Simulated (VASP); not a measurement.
# GdBi2Ru2 (I4/mmm) in VASP: single point with PBE+U

Aim: the single point of GdBi2Ru2 with PBE+U.

All numbers are computed with VASP 6.6.1; they aren't measurements. Logs are shortened: lines on timing, memory, paths and dates and some standing lists are left out, and cuts for length are marked.

### Step 1. The cell of the first run

The structure is tetragonal, space group I4/mmm (No. 139). Conventional cell: a = 4.524 Å, b = 4.524 Å, c = 11.533 Å, α = 90.00°, β = 90.00°, γ = 90.00°. Gd (site symmetry 4/mmm) has 10 Bi at 3.53 to 4.27 Å and 8 Ru at 3.66 Å and 4 Gd at 4.52 Å within 4.6 Å. Within 3.5 Å of Bi (site symmetry 4mm) lie 4 Ru at 2.65 Å and 1 Bi at 3.00 Å. Ru (site symmetry -4m2) has 4 Bi at 2.65 Å and 4 Ru at 3.20 Å within 3.5 Å.

### Step 2. Single point, PBE+U, collinear spin, ferromagnetic start

INCAR

```
  ALGO = Normal
  EDIFF = 1E-7
  ENCUT = 520
  GGA = PE
  ISIF = 2
  ISMEAR = -1
  ISPIN = 2
  KPAR = 4
  LASPH = T
  LCHARG = F
  LDAU = T
  LDAUJ = 0 0 0
  LDAUL = 3 -1 -1
  LDAUPRINT = 1
  LDAUTYPE = 2
  LDAUU = 6 0 0
  LMAXMIX = 6
  LORBIT = 11
  LREAL = F
  LWAVE = F
  MAGMOM = 7 0 0 0 0
  NBANDS = 50
  NELM = 150
  PREC = Accurate
  SIGMA = 0.05
```

KPOINTS

```
k-points
0
Gamma
  10 10 10
```

POSCAR

```
GdBi2Ru2
1.0
   -2.2618518210      2.2618518210      5.7666350671
    2.2618518210     -2.2618518210      5.7666350671
    2.2618518210      2.2618518210     -5.7666350671
Gd Bi Ru
1 2 2
Direct
    0.0000000000      0.0000000000      0.0000000000
    0.3698633951      0.3698633951      0.0000000000
    0.6301366049      0.6301366049      0.0000000000
    0.7500000000      0.2500000000      0.5000000000
    0.2500000000      0.7500000000      0.5000000000
```

Potentials or basis: VASP PAW PBE potentials, release 64 (Gd, Bi_d, Ru_pv).

The run is started by

```console
> cat potpaw_PBE.64/Gd/POTCAR potpaw_PBE.64/Bi_d/POTCAR potpaw_PBE.64/Ru_pv/POTCAR > POTCAR
> mpirun -np 4 vasp_std > vasp.out
```

OUTCAR:

```text
EDIFF = 1E-7
   ENCUT = 520
   GGA = PE
   ISIF = 2
   ISMEAR = -1
   ISPIN = 2
   LASPH = T
   LORBIT = 11
   LREAL = F
   NELM = 150
   PREC = Accurate

 ion  position               nearest neighbor table
   1  0.000  0.000  0.000-   3 3.53   3 3.53   3 3.53   2 3.53   3 3.53   2 3.53   2 3.53   2 3.53

   2  0.370  0.370  0.000-   4 2.65   5 2.65   5 2.65   4 2.65   3 3.00   1 3.53   1 3.53   1 3.53
                             1 3.53
   3  0.630  0.630  0.000-   4 2.65   5 2.65   5 2.65   4 2.65   2 3.00   1 3.53   1 3.53   1 3.53
                             1 3.53
   4  0.750  0.250  0.500-   3 2.65   2 2.65   2 2.65   3 2.65   5 3.20   5 3.20   5 3.20   5 3.20

   5  0.250  0.750  0.500-   3 2.65   2 2.65   2 2.65   3 2.65   4 3.20   4 3.20   4 3.20   4 3.20

  LATTYP: Found a body centered tetragonal cell.
 ALAT       =     4.5237036420
 C/A-ratio  =     2.5495193865

  Lattice vectors:

 A1 = (  -2.2618518210,   2.2618518210,   5.7666350671)
 A2 = (   2.2618518210,  -2.2618518210,   5.7666350671)
 A3 = (   2.2618518210,   2.2618518210,  -5.7666350671)

Analysis of symmetry for initial positions (statically):
=====================================================================
 Subroutine PRICEL returns:
 Original cell was already a primitive cell.

 Routine SETGRP: Setting up the symmetry group for a
 body centered tetragonal supercell.

 Subroutine GETGRP returns: Found 16 space group operations
 (whereof 16 operations were pure point group operations)
 out of a pool of 16 trial point group operations.

The static configuration has the point symmetry D_4h.

Analysis of symmetry for dynamics (positions and initial velocities):
=====================================================================
 Subroutine PRICEL returns:
 Original cell was already a primitive cell.

 Routine SETGRP: Setting up the symmetry group for a
 body centered tetragonal supercell.

[... 201 lines left out ...]
  o =  0.9913  v =  0.0000  1.0000 -0.0000 -0.0000  0.0000  0.0000 -0.0000  0.0000  0.0000  0.0000  0.0000  0.0000  0.0000  0.0000      0.0000  0.0000  0.0000  0.0000  0.0000  0.0000  0.0000  0.0000  0.0000  0.0000  0.0000  0.0000  0.0000  0.0000
  o =  0.9913  v =  0.1264  0.0000  0.9920  0.0000  0.0000 -0.0000  0.0000  0.0000  0.0000  0.0000  0.0000  0.0000  0.0000  0.0000      0.0000  0.0000  0.0000  0.0000  0.0000  0.0000  0.0000  0.0000  0.0000  0.0000  0.0000  0.0000  0.0000  0.0000
  o =  0.9913  v =  0.0000  0.0000  0.0000  0.0000 -0.9920  0.0000  0.1264  0.0000  0.0000  0.0000  0.0000  0.0000  0.0000  0.0000      0.0000  0.0000  0.0000  0.0000  0.0000  0.0000  0.0000  0.0000  0.0000  0.0000  0.0000  0.0000  0.0000  0.0000
  o =  0.9913  v =  0.0000  0.0000 -0.0000 -0.0000 -0.0000 -1.0000  0.0000  0.0000  0.0000  0.0000  0.0000  0.0000  0.0000  0.0000      0.0000  0.0000  0.0000  0.0000  0.0000  0.0000  0.0000  0.0000  0.0000  0.0000  0.0000  0.0000  0.0000  0.0000
  o =  0.9914  v =  0.0000  0.0000 -0.0000  1.0000  0.0000 -0.0000  0.0000  0.0000  0.0000  0.0000  0.0000  0.0000  0.0000  0.0000      0.0000  0.0000  0.0000  0.0000  0.0000  0.0000  0.0000  0.0000  0.0000  0.0000  0.0000  0.0000  0.0000  0.0000

 number of electron      76.0000001 magnetization       7.2316777

 Free energy of the ion-electron system (eV)
  ---------------------------------------------------
  ext. energy  EPLUGINS =         0.00000000
  ---------------------------------------------------
  free energy    TOTEN  =       -37.20967049 eV

  energy without entropy =      -37.18660533  energy(sigma->0) =      -37.19813791

 E-fermi :   8.1869     XC(G=0): -11.2270

 val. band max:        8.1845236863   @ k =   0.5000   0.5000   0.2000
 cond. band min:       8.1900422316   @ k =   0.3000   0.0000   0.0000
 fundamental gap:      0.0055185453
 Fermi energy:         8.1868891814

 spin component 1

 k-point     1 :       0.0000    0.0000    0.0000
  band No.  band energies     occupation
      1     -38.4076      1.00000
      2     -34.0551      1.00000
      3     -34.0551      1.00000
      4     -33.9644      1.00000
      5     -33.9644      1.00000
      6     -33.8773      1.00000
[... 2537 lines left out ...]
     49      11.8304      0.00000
     50      12.7967      0.00000

 [... further k-points ...]
[... 5 lines left out ...]
  --------------------------------------------------------------------------------------
  -------------------------------------------------------------------------------------
  Total        0.0706757      0.0706757      0.0174759      0.0000000      0.0000000      0.0000000
  in kB        0.9595555      0.9595555      0.2372685      0.0000000      0.0000000      0.0000000
  external PRESSURE =       0.7187932 kB  Pullay stress =       0.0000000 kB

 VOLUME and BASIS-vectors are now :
 -----------------------------------------------------------------------------
  energy-cutoff  :      520.00
  volume of cell :      118.01
      direct lattice vectors                 reciprocal lattice vectors
    -2.261851821  2.261851821  5.766635067     0.000000000  0.221057806  0.086705677
     2.261851821 -2.261851821  5.766635067     0.221057806  0.000000000  0.086705677
     2.261851821  2.261851821 -5.766635067     0.221057806  0.221057806  0.000000000

 POSITION                                       TOTAL-FORCE (eV/Angst)
 -----------------------------------------------------------------------------------
      0.00000      0.00000      0.00000         0.000000      0.000000      0.000000
      0.00000      0.00000      4.26573        -0.000000     -0.000000      0.002661
      0.00000      0.00000      7.26754        -0.000000     -0.000000     -0.002661
      0.00000      2.26185      2.88332         0.000000      0.000000      0.000000
      2.26185      0.00000      2.88332         0.000000      0.000000      0.000000
 -----------------------------------------------------------------------------------
    total drift:                                0.000000     -0.000000     -0.000000

  FREE ENERGIE OF THE ION-ELECTRON SYSTEM (eV)
  ---------------------------------------------------
  free  energy   TOTEN  =       -37.2096704905 eV

  energy  without entropy=      -37.1866053325  energy(sigma->0) =      -37.19813791

 total charge

# of ion       s       p       d       f       tot
--------------------------------------------------
    1        2.017   5.593   0.497   6.952  15.060
    2        1.427   1.595  10.007   0.000  13.028
    3        1.427   1.595  10.007   0.000  13.028
    4        0.265   6.169   6.217   0.000  12.650
    5        0.265   6.169   6.217   0.000  12.650
--------------------------------------------------
tot          5.401  21.120  32.944   6.952  66.417

 magnetization (x)

# of ion       s       p       d       f       tot
--------------------------------------------------
    1       -0.006  -0.089   0.126   6.915   6.945
    2       -0.003  -0.014   0.003   0.000  -0.014
    3       -0.003  -0.014   0.003   0.000  -0.014
    4       -0.002  -0.001  -0.015   0.000  -0.019
    5       -0.002  -0.001  -0.015   0.000  -0.019
--------------------------------------------------
tot         -0.017  -0.119   0.101   6.915   6.880
```

OSZICAR:

```text
N       E                     dE             d eps       ncg     rms          rms(c)
DAV:   1     0.879272363973E+03    0.87927E+03   -0.36474E+04 31110   0.626E+03
DAV:   2     0.101116855120E+03   -0.77816E+03   -0.73373E+03 28422   0.995E+02
[... 13 lines left out ...]
DAV:  16    -0.372096701812E+02    0.99811E-06   -0.10930E-05 36220   0.209E-02    0.128E-01
DAV:  17    -0.372096706321E+02   -0.45088E-06   -0.25441E-06 31916   0.982E-03    0.290E-02
DAV:  18    -0.372096707430E+02   -0.11089E-06   -0.72595E-07 27592   0.693E-03    0.116E-02
DAV:  19    -0.372096705860E+02    0.15695E-06   -0.71561E-08 15762   0.267E-03    0.858E-03
DAV:  20    -0.372096704673E+02    0.11869E-06   -0.39135E-08 14184   0.287E-03    0.298E-03
DAV:  21    -0.372096704905E+02   -0.23219E-07   -0.24754E-08 13166   0.198E-03
   1 F= -.37209670E+02 E0= -.37198138E+02  d E =-.230652E-01  mag=     7.2317
```

It took 11 min on 4 MPI ranks of Intel Xeon 6975P-C (Granite Rapids), shared host; peak memory 1.2 GiB.

What came out:

```
Free energy                                           : -37.2097 eV
Pressure                                              : 0.1 GPa
Net moment                                            : 7.23 μB per cell
Site moments                                          : Gd +6.95; Bi -0.01; Ru -0.02 μB
Valence electrons inside the program's atomic spheres : Gd 15.06; Bi 13.03; Ru 12.65
```

Forces on the atoms (eV/Å):
```
Gd   0.000  0.000  0.000
Bi   0.000  0.000  0.003
Bi   0.000  0.000 -0.003
Ru   0.000  0.000  0.000
Ru   0.000  0.000  0.000
```

Eigenvalues of the final occupation matrices:
```tsv
site	spin	trace	eigenvalues
site 1 f	1	6.94	0.99 0.99 0.99 0.99 0.99 0.99 0.99
site 1 f	2	0.02	0.00 0.00 0.00 0.00 0.00 0.00 0.00
```

Caveat: spin-orbit coupling is left out, which moves the levels of the heavy elements. The state reached can hang on the start; a lower one may exist.
